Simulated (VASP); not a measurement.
An input for the unnamed code (written as the equivalent of a VASP run, and not itself run):

Unnamed-code input:
```yaml
crystal:
  lattice:
    - [1.9054925, -3.3004101, 0.0000000]
    - [1.9054925, 3.3004101, 0.0000000]
    - [0.0000000, 0.0000000, 6.3776779]
  atoms:
    - { symbol: Zr, position: [0.0000000, 0.0000000, 0.0000000] }
    - { symbol: Se, position: [0.3333330, 0.6666670, 0.2447381] }
    - { symbol: Se, position: [0.6666670, 0.3333330, 0.7552619] }
kpoints:
  mp_grid: { grid: [6, 6, 3] }
hamiltonian:
  xc: r2scan
  pseudopotentials: { kind: paw }
scf:
  occupations: { method: gaussian, width: 0.05 }
  max_iter: 100
relax:
  max_steps: 60
  f_tol: 0.02
  cell: {}
output: { forces: true, stress: true, eigenvalues: true }
```

Question: Write the VASP files for the same calculation (r2SCAN).

Answer: This is not unique; one that fits is 
### POSCAR
```
ZrSe2
1
    1.9054924988    -3.3004100563     0.0000000000
    1.9054924988     3.3004100563    -0.0000000000
   -0.0000000000    -0.0000000000     6.3776779460
Zr Se
1 2
Direct
  0.0000000000   0.0000000000   0.0000000000
  0.3333330000   0.6666670000   0.2447381490
  0.6666670000   0.3333330000   0.7552618510
```

INCAR:
```
! general
SYSTEM =ZrSe2
PREC   =Accurate
ENCUT  =400
LREAL  =.False.
LASPH  =.True.

! electronic loop
EDIFF  =1E-6
NELM   =100
ALGO   =Normal
LMAXMIX=4
LMIXTAU=.True.

! smearing
ISMEAR =0
SIGMA  =0.05

! functional
METAGGA=R2SCAN

! ions
IBRION =2
NSW    =60
ISIF   =3
EDIFFG =-0.02

! output
LWAVE  =.False.
LCHARG =.False.
```

**KPOINTS**
```
Regular mesh
0
gamma
6 6 3
```

POTCAR, in this order: Zr_sv Se (PBE.64 set). Program: vasp_std.

The two are equivalent in intent, not identical: each code has its own PAW files, so the cut-off isn't converted (ENCUT is set for VASP's; basis.ecutwfc is left out, and the unnamed code then takes the one that its files recommend); the unnamed code stops its SCF on the density residual and VASP on the energy change (EDIFF).

The compound is ZrSe2 in the 1T layered structure. It was relaxed first, which changed the volume by +6 %. The start is the result of an earlier pass.
